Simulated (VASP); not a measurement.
A VASP calculation is set up with these files.

**INCAR**
```
SYSTEM = Sn
PREC = Accurate
ENCUT = 500
EDIFF = 1E-6
NELM = 100
ALGO = Normal
LREAL = .FALSE.
LASPH = .TRUE.
ISMEAR = 0
SIGMA = 0.05
GGA = PS
LMAXMIX = 4
LWAVE = .FALSE.
LCHARG = .FALSE.
IBRION = 2
ISIF = 3
NSW = 40
EDIFFG = -0.02
PSTRESS = 200
```

### KPOINTS
```
Automatic mesh
0
Gamma
7 7 7
0 0 0
```

**POSCAR**
```
Sn
1
   -0.0000000000     3.0961395451     3.0961395451
    3.0961395451     0.0000000000     3.0961395451
    3.0961395451     3.0961395451    -0.0000000000
Sn
2
Direct
  0.0000000000   0.0000000000   0.0000000000
  0.2500000000   0.2500000000   0.2500000000
```

POTCAR, in this order: Sn_d (PBE.64 set). Program: vasp_std.

Problem. Write an equivalent input for the unnamed code.

Solution. One equivalent input (not run):
Unnamed-code input:
```yaml
crystal:
  lattice:
    - [0.0000000, 3.0961395, 3.0961395]
    - [3.0961395, 0.0000000, 3.0961395]
    - [3.0961395, 3.0961395, 0.0000000]
  atoms:
    - { symbol: Sn, position: [0.0000000, 0.0000000, 0.0000000] }
    - { symbol: Sn, position: [0.2500000, 0.2500000, 0.2500000] }
kpoints:
  mp_grid: { grid: [7, 7, 7] }
hamiltonian:
  xc: pbesol
  pseudopotentials: { kind: paw }
scf:
  occupations: { method: gaussian, width: 0.05 }
  max_iter: 100
relax:
  max_steps: 40
  f_tol: 0.02
  cell: { p_target: 20 }
output: { forces: true, stress: true, eigenvalues: true }
```
Limits of the translation: each code has its own PAW files, so the cut-off isn't converted (ENCUT is set for VASP's; basis.ecutwfc is left out, and the unnamed code then takes the one that its files recommend); the unnamed code stops its SCF on the density residual and VASP on the energy change (EDIFF).

The compound is Sn in the diamond structure, grey tin, stable below 13 °C at ambient pressure. This run relaxes it under an external pressure of 20 GPa, where real tin takes denser structures, so the squeezed diamond cell is hypothetical. Symmetry was kept, so distortions that lower it aren't found.
